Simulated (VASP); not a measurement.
Computed with PBE GGA, VASP's PBE PAW potentials (set 64) (plane waves; VASP).

A VASP calculation is set up with these files.

File KPOINTS:
```
Automatic mesh
0
Gamma
13 13 4
0 0 0
```

**INCAR**
```
LASPH = .TRUE.
SYSTEM = C
SIGMA = 0.1   ! width (eV)
PREC = Accurate
ALGO = Normal   ! blocked Davidson
GGA = PE   ! PBE
LREAL = .FALSE.
LWAVE = .FALSE.
EDIFF = 1E-6   ! SCF stop (eV)
NELM = 100   ! most electronic steps
ISIF = 2
ENCUT = 520   ! plane-wave cut-off (eV)
LCHARG = .FALSE.
ISMEAR = 1   ! Methfessel-Paxton
```

### POSCAR
```
C
1
    1.2546000000    -2.1730300000     0.0000000000
    1.2546000000     2.1730300000     0.0000000000
    0.0000000000     0.0000000000     6.8442000000
C
4
Direct
  0.0000000000   0.0000000000   0.2500000000
  0.0000000000   0.0000000000   0.7500000000
  0.3333330000   0.6666670000   0.2500000000
  0.6666670000   0.3333330000   0.7500000000
```

POTCAR, in this order: C (PBE.64 set). Program: vasp_std.

Output

### OSZICAR
```
       N       E                     dE             d eps       ncg     rms          rms(c)
DAV:   1     0.514607088291E+02    0.51461E+02   -0.82713E+03  1528   0.122E+03
DAV:   2    -0.347384625091E+02   -0.86199E+02   -0.79865E+02  2224   0.228E+02
DAV:   3    -0.387383706049E+02   -0.39999E+01   -0.39687E+01  1904   0.496E+01
DAV:   4    -0.387896784356E+02   -0.51308E-01   -0.51216E-01  1876   0.655E+00
DAV:   5    -0.387909301366E+02   -0.12517E-02   -0.12510E-02  1880   0.972E-01    0.833E+00
DAV:   6    -0.372686091314E+02    0.15223E+01   -0.15123E+00  1744   0.842E+00    0.488E+00
DAV:   7    -0.367801695487E+02    0.48844E+00   -0.16998E+00  1792   0.902E+00    0.125E+00
DAV:   8    -0.367863070395E+02   -0.61375E-02   -0.49136E-02  1712   0.153E+00    0.811E-02
DAV:   9    -0.367863696515E+02   -0.62612E-04   -0.95142E-04  1940   0.258E-01    0.519E-02
DAV:  10    -0.367865618838E+02   -0.19223E-03   -0.21475E-04  1840   0.127E-01    0.226E-02
DAV:  11    -0.367865619290E+02   -0.45284E-07   -0.33200E-06  1896   0.155E-02
   1 F= -.36786562E+02 E0= -.36786600E+02  d E =0.114983E-03
```

OUTCAR:
```
------------------------ aborting loop because EDIFF is reached ----------------------------------------
  FORCE on cell =-STRESS in cart. coord.  units (eV):
  Direction    XX          YY          ZZ          XY          YZ          ZX
  --------------------------------------------------------------------------------------
  Total       -4.4302653     -4.4302615      0.6655671     -0.0000000     -0.0000000     -0.0000000
  in kB     -190.2026765   -190.2025114     28.5745074     -0.0000000     -0.0000000     -0.0000000
  external PRESSURE =    -117.2768935 kB  Pullay stress =       0.0000000 kB
  volume of cell :       37.32
      direct lattice vectors                 reciprocal lattice vectors
     1.254600000 -2.173030000  0.000000000     0.398533397 -0.230093464  0.000000000
     1.254600000  2.173030000  0.000000000     0.398533397  0.230093464  0.000000000
     0.000000000  0.000000000  6.844200000     0.000000000  0.000000000  0.146109114
 POSITION                                       TOTAL-FORCE (eV/Angst)
 -----------------------------------------------------------------------------------
      0.00000      0.00000      1.71105         0.000000     -0.000000     -0.000000
      0.00000      0.00000      5.13315        -0.000000     -0.000000      0.000000
      1.25460      0.72434      1.71105        -0.000000     -0.000000      0.000000
      1.25460     -0.72434      5.13315         0.000000      0.000000      0.000000
 -----------------------------------------------------------------------------------
    total drift:                                0.000000     -0.000000      0.000000
  FREE ENERGIE OF THE ION-ELECTRON SYSTEM (eV)
  ---------------------------------------------------
  free  energy   TOTEN  =       -36.7865619290 eV

  energy  without entropy=      -36.7866769119  energy(sigma->0) =      -36.78660026
```
(Selected blocks of OUTCAR.)

### OUTCAR
```
 val. band max:        3.8604217959   @ k =   0.3077   0.3077   0.0000

 cond. band min:       4.6567380299   @ k =   0.3077   0.3077   0.0000


 Fermi energy:         3.9344325954

 k-point     1 :       0.0000    0.0000    0.0000
  band No.  band energies     occupation
      1     -15.0200      2.00000
      2     -14.7561      2.00000
      3      -3.9010      2.00000
      4      -2.0903      2.00000
      5       1.1550      2.00000
      6       1.1551      2.00000
      7       1.1715      2.00000
      8       1.1716      2.00000
      9       8.5234      0.00000
     10      12.1715      0.00000
     11      12.1887      0.00000
     12      12.2176      0.00000

 k-point     2 :       0.0769    0.0000    0.0000
  band No.  band energies     occupation
      1     -14.8832      2.00000
      2     -14.6217      2.00000
      3      -3.7368      2.00000
      4      -1.9368      2.00000
      5       0.6001      2.00000
      6       0.6285      2.00000
      7       0.8756      2.00000
      8       0.8999      2.00000
      9       8.6895      0.00000
     10      12.2106      0.00000
     11      12.2801      0.00000
     12      12.7543      0.00000

 k-point     3 :       0.1538    0.0000    0.0000
  band No.  band energies     occupation
      1     -14.4745      2.00000
      2     -14.2197      2.00000
      3      -3.2473      2.00000
      4      -1.4810      2.00000
      5      -0.8182      2.00000
      6      -0.7654      2.00000
      7       0.2026      2.00000
      8       0.2373      2.00000
      9       9.1881      0.00000
     10      12.1038      0.00000
     11      12.2506      0.00000
     12      13.1951      0.00000

 k-point     4 :       0.2308    0.0000    0.0000
  band No.  band energies     occupation
      1     -13.7980      2.00000
      2     -13.5542      2.00000
      3      -2.6738      2.00000
      4      -2.5926      2.00000
      5      -2.4433      2.00000
      6      -0.7393      2.00000
...
```

The compound is C in the graphite structure. The cell was not relaxed at this level and is stretched in the plane, hence the large negative in-plane values in the block of minus the stress: the cell is under tension and pulls inwards. Graphite is a semimetal: the gap between the printed band edges is an artefact of the 13 × 13 in-plane mesh, which misses the K point (1/3, 1/3), where the bands meet.
